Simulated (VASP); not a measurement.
# Settings for Sc: relaxation of the cell

Sc, Fm-3m (no. 225), 1 atom in the cell. PBE; PAW potentials Sc_sv (PBE set). VASP 6.6.1. The cell is changed on purpose: volume scaled by 1.03.

Wanted: cell volume within 0.2 %; lattice lengths within 0.1 %; shortest distances from each atom, periodic images included within 0.005 Å.

What the run is for: cell; Accuracy asked: standard.

The series start from Plane-wave cutoff (eV): 340; Smearing width (eV): 0.07; k-point mesh: 11 × 11 × 11; Relaxation passes: 2; Ionic threshold (EDIFFG): -0.005; Electronic threshold (eV): 1e-6; Precision mode (PREC): Accurate; Relaxation algorithm: IBRION=2 POTIM=0.5. Each series keeps the choices made before it, and each single choice may use up half of a tolerance. Times cover all steps of a run.

## Plane-wave cutoff (eV)

| Plane-wave cutoff (eV) | Cell volume (Å³) | Lattice lengths, largest deviation against the largest value | Shortest distances from each atom, periodic images included, largest deviation (Å) | Time (s) |
|---|---|---|---|---|
| 220 | 23.44 | 1.7 % | 0.0550 | 17 |
| 260 | 24.5 | 0.22 % | 0.0072 | 24 |
| 290 | 24.46 | 0.28 % | 0.0092 | 24 |
| 340 | 24.48 | 0.25 % | 0.0082 | 36 |
| 390 | 24.6 | 0.084 % | 0.0027 | 35 |
| 470 | 24.64 | 0.039 % | 0.0013 | 35 |
| 590 | 24.66 | 0.011 % | 0.0004 | 65 |
| 650 (reference) | 24.67 | 0 % | 0.0000 | 60 |

Chosen: 590, the loosest value from which every tighter one stays within half of the tolerance.

## Smearing width (eV)

| Smearing width (eV) | Cell volume (Å³) | Lattice lengths, largest deviation against the largest value | Shortest distances from each atom, periodic images included, largest deviation (Å) | Time (s) |
|---|---|---|---|---|
| 0.3 | 24.84 | 0.24 % | 0.0079 | 60 |
| 0.2 | 24.75 | 0.11 % | 0.0037 | 57 |
| 0.15 | 24.71 | 0.06 % | 0.0020 | 60 |
| 0.1 | 24.67 | 0.01 % | 0.0003 | 60 |
| 0.07 | 24.66 | 0.0067 % | 0.0002 | 65 |
| 0.04 (reference) | 24.66 | 0 % | 0.0000 | 67 |

Chosen: 0.1.

These runs use the 11 × 11 × 11 mesh.

## k-point mesh

| k-point mesh | Cell volume (Å³) | Lattice lengths, largest deviation against the largest value | Shortest distances from each atom, periodic images included, largest deviation (Å) | Time (s) |
|---|---|---|---|---|
| 4 × 4 × 4 | 24.88 | 0.28 % | 0.0091 | 24 |
| 6 × 6 × 6 | 24.72 | 0.07 % | 0.0023 | 30 |
| 7 × 7 × 7 | 24.68 | 0.0067 % | 0.0002 | 34 |
| 9 × 9 × 9 | 24.65 | 0.031 % | 0.0010 | 51 |
| 11 × 11 × 11 | 24.67 | 0.0018 % | 0.0001 | 60 |
| 14 × 14 × 14 (reference) | 24.67 | 0 % | 0.0000 | 120 |

Chosen: 7 × 7 × 7.

## Relaxation passes

| Relaxation passes | Cell volume (Å³) | Lattice lengths, largest deviation against the largest value | Shortest distances from each atom, periodic images included, largest deviation (Å) | Time (s) |
|---|---|---|---|---|
| 1 | 24.68 | 0 % | 0.0000 | 22 |
| 2 | 24.68 | 0 % | 0.0000 | 34 |
| 3 (reference) | 24.68 | 0 % | 0.0000 | 34 |

Chosen: 1.

## Ionic threshold (EDIFFG)

| Ionic threshold (EDIFFG) | Cell volume (Å³) | Lattice lengths, largest deviation against the largest value | Shortest distances from each atom, periodic images included, largest deviation (Å) | Time (s) |
|---|---|---|---|---|
| -0.05 | 24.68 | 0 % | 0.0000 | 21 |
| -0.02 | 24.68 | 0 % | 0.0000 | 21 |
| -0.01 | 24.68 | 0 % | 0.0000 | 21 |
| -0.005 | 24.68 | 0 % | 0.0000 | 22 |
| -0.002 (reference) | 24.68 | 0 % | 0.0000 | 21 |

Chosen: -0.05.

## Electronic threshold (eV)

| Electronic threshold (eV) | Cell volume (Å³) | Lattice lengths, largest deviation against the largest value | Shortest distances from each atom, periodic images included, largest deviation (Å) | Time (s) |
|---|---|---|---|---|
| 0.0001 | 24.76 | 0.11 % | 0.0037 | 14 |
| 1e-5 | 24.83 | 0.2 % | 0.0065 | 16 |
| 1e-6 | 24.68 | 0.0031 % | 0.0001 | 21 |
| 1e-7 (reference) | 24.68 | 0 % | 0.0000 | 23 |

Chosen: 1e-6.

## Precision mode (PREC)

| Precision mode (PREC) | Cell volume (Å³) | Lattice lengths, largest deviation against the largest value | Shortest distances from each atom, periodic images included, largest deviation (Å) | Time (s) |
|---|---|---|---|---|
| Normal | 24.68 | 0 % | 0.0000 | 11 |
| Accurate (reference) | 24.68 | 0 % | 0.0000 | 21 |

Chosen: Normal.

## Relaxation algorithm

| Relaxation algorithm | Cell volume (Å³) | Lattice lengths, largest deviation against the largest value | Shortest distances from each atom, periodic images included, largest deviation (Å) | Time (s) |
|---|---|---|---|---|
| IBRION=2 POTIM=0.5 | 24.68 | 0 % | 0.0000 | 11 |
| IBRION=2 POTIM=0.2 | 24.74 | 0.087 % | 0.0028 | 14 |
| IBRION=1 POTIM=0.5 | 24.68 | 0.00092 % | 0.0000 | 15 |
| IBRION=1 POTIM=0.2 | 24.68 | 0.0098 % | 0.0003 | 17 |

Chosen: IBRION=2 POTIM=0.5; no other choice that stays within half of the tolerance saves 30 % of the time.

## All choices together

| Input | Cell volume (Å³) | Lattice lengths, largest deviation against the largest value | Shortest distances from each atom, periodic images included, largest deviation (Å) | Time (s) |
|---|---|---|---|---|
| the program's defaults (naive) | 23.78 | 1.2 % | 0.0391 | 3.1 |
| chosen settings | 24.68 | 0.033 % | 0.0011 | 11 |
| reference settings throughout | 24.65 | 0 % | 0.0000 | 170 |

The tolerance is met.

Values of the reference run: Lattice lengths: 3.267, 3.267, 3.267 Å; Shortest distances from each atom, periodic images included: 3.267, 3.267, 3.267, 3.267 Å.

## The input

INCAR.step1:
```
GGA = PE ; ISMEAR = 0
SIGMA = 0.1 ; LWAVE = F
LCHARG = F ; NSW = 80
PREC = Normal ; LASPH = T
LREAL = F ; ALGO = Normal
EDIFF = 1E-6 ; NELM = 120
GGA_COMPAT = F ; IBRION = 2
ISIF = 3 ; EDIFFG = -0.05
NELMIN = 4 ; ENCUT = 590
POTIM = 0.5
```

INCAR.step2, as INCAR.step1 but for:
```
- NSW = 80
- IBRION = 2
- ISIF = 3
- EDIFFG = -0.05
- NELMIN = 4
- POTIM = 0.5
+ ISIF = 2
```

KPOINTS:
```
Automatic mesh
0
Gamma
  7 7 7
  0 0 0
```

POSCAR.step1:
```
Sc
1.0
    0.0000000000      2.2823776930      2.2823776930
    2.2823776930      0.0000000000      2.2823776930
    2.2823776930      2.2823776930      0.0000000000
Sc
1
Direct
    0.0000000000      0.0000000000      0.0000000000
```

Commands (each step's output is kept before the next begins):
```
cat potpaw_PBE.64/Sc_sv/POTCAR > POTCAR
cp INCAR.step1 INCAR
cp POSCAR.step1 POSCAR
mpirun -np 1 vasp_std > vasp.out
cp CONTCAR POSCAR
cp INCAR.step2 INCAR
mpirun -np 1 vasp_std > vasp.out
```

The chosen input took VASP 6.6.1 11 s on 1 core (Intel Xeon Platinum 8259CL @ 2.50GHz (Skylake/Cascade Lake)), a shared host.

## An input that fails: cell relaxed at a low cutoff

It runs to its end, but against the unchanged starting input it is off by 36 % in the cell volume, 14 % in the lattice lengths, 0.4480 Å in the shortest distances from each atom, periodic images included.

Changes against the starting input:
```
(all steps)
- PREC = Accurate
- NELM = 120
- ENCUT = 340
+ PREC = Low
+ NELM = 68
+ ENCUT = 160
```
